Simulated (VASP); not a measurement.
Computed with PBE GGA, VASP's PBE PAW potentials (set 64) (plane waves; VASP 6.6.1).

The input files of a VASP run:

**KPOINTS**
```
Automatic mesh
0
Gamma
12 12 12
0 0 0
```

POSCAR:
```
MoSi2
1.0
 -1.6286880000   1.5614430000   3.8075650000
  1.6286880000  -1.5614430000   3.8075650000
  1.6286880000   1.5614430000  -3.8075650000
Si Mo
2 1
Cart
 -0.0000000000  -0.0000000000   5.0640614500
 -0.0000000000   0.0000000000   2.5510685500
  0.0358865114   0.0000000000   0.0000000000
```

INCAR:
```
SYSTEM  =  MoSi2
PREC  =  Accurate; ENCUT  =  400; LREAL  =  .FALSE.
LASPH  =  .TRUE.
EDIFF  =  1E-4; NELM  =  100; ALGO  =  Normal
LMAXMIX  =  4
ISMEAR  =  1; SIGMA  =  0.1
GGA  =  PE
ISIF  =  2
LWAVE  =  .FALSE.; LCHARG  =  .FALSE.
```

POTCAR, in this order: Si Mo_sv (PBE.64 set). Program: vasp_std.

Problem. What does the run give for the energy per atom (σ→0), pressure, largest force, band gap (on the k-mesh)?

Solution. 
| Quantity | Value |
|---|---|
| energy per atom (σ→0) | -7.706 eV/atom |
| band gap (on the k-mesh) | none (metal, semimetal or under 0.01 eV) |
| pressure | 11.94 GPa |
| largest force | 0.401 eV/Å |

### OSZICAR
```
...
DAV:   4    -0.239997564645E+02   -0.10118E-01   -0.10116E-01  9870   0.291E+00
DAV:   5    -0.239998363516E+02   -0.79887E-04   -0.79886E-04 11144   0.234E-01    0.236E+01
DAV:   6    -0.232566743303E+02    0.74316E+00   -0.67297E+00  9863   0.183E+01    0.546E+00
DAV:   7    -0.231510312922E+02    0.10564E+00   -0.87987E-01  9436   0.622E+00    0.494E+00
DAV:   8    -0.231193254432E+02    0.31706E-01   -0.98687E-02  9989   0.270E+00    0.418E-01
DAV:   9    -0.231189040762E+02    0.42137E-03   -0.17990E-03 10633   0.376E-01    0.234E-01
DAV:  10    -0.231188618756E+02    0.42201E-04   -0.52040E-04  9597   0.220E-01
   1 F= -.23118862E+02 E0= -.23118935E+02  d E =0.220365E-03
```

The compound is MoSi2 in a distorted form of the tetragonal MoSi2 type structure: the cell is strained to orthorhombic and the Mo atom is shifted off its symmetric site along x, both on purpose. Neither cell nor atoms were relaxed, so the force and pressure are those of this distorted structure, not of equilibrium MoSi2. The run is one of a series of settings (EDIFF = 1E-4 against the base run), some of them coarse on purpose.
